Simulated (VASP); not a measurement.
Here is the system:

```
CELL_PARAMETERS angstrom
      0.00000     2.92250     2.92250
      2.92250     0.00000     2.92250
      2.92250     2.92250     0.00000
ATOMIC_POSITIONS crystal
  Al 0.00000 0.00000 0.00000
  As 0.25000 0.25000 0.25000
```

All values below come from PBE GGA, VASP's PBE PAW potentials (set 64) (plane waves; VASP). Numerical set-up: 520 eV cut-off, 8×8×8 Γ-centred mesh, Gaussian smearing of 0.050 eV, potentials Al As.

Q: The job: AlAs (zinc blende), 2 atoms, PBE, static run, 520 eV, 8×8×8 Γ-centred mesh. Roughly how much core time does it take on a busy server core?

A: About 10 core-seconds (one run on a shared machine, a rough figure). It had 29 irreducible k-points, 8 bands, up to 1363 plane waves and 14 electronic steps.

The compound is AlAs in the zinc blende structure. This cell is one point of a volume scan, at 1.06 of the reference volume.
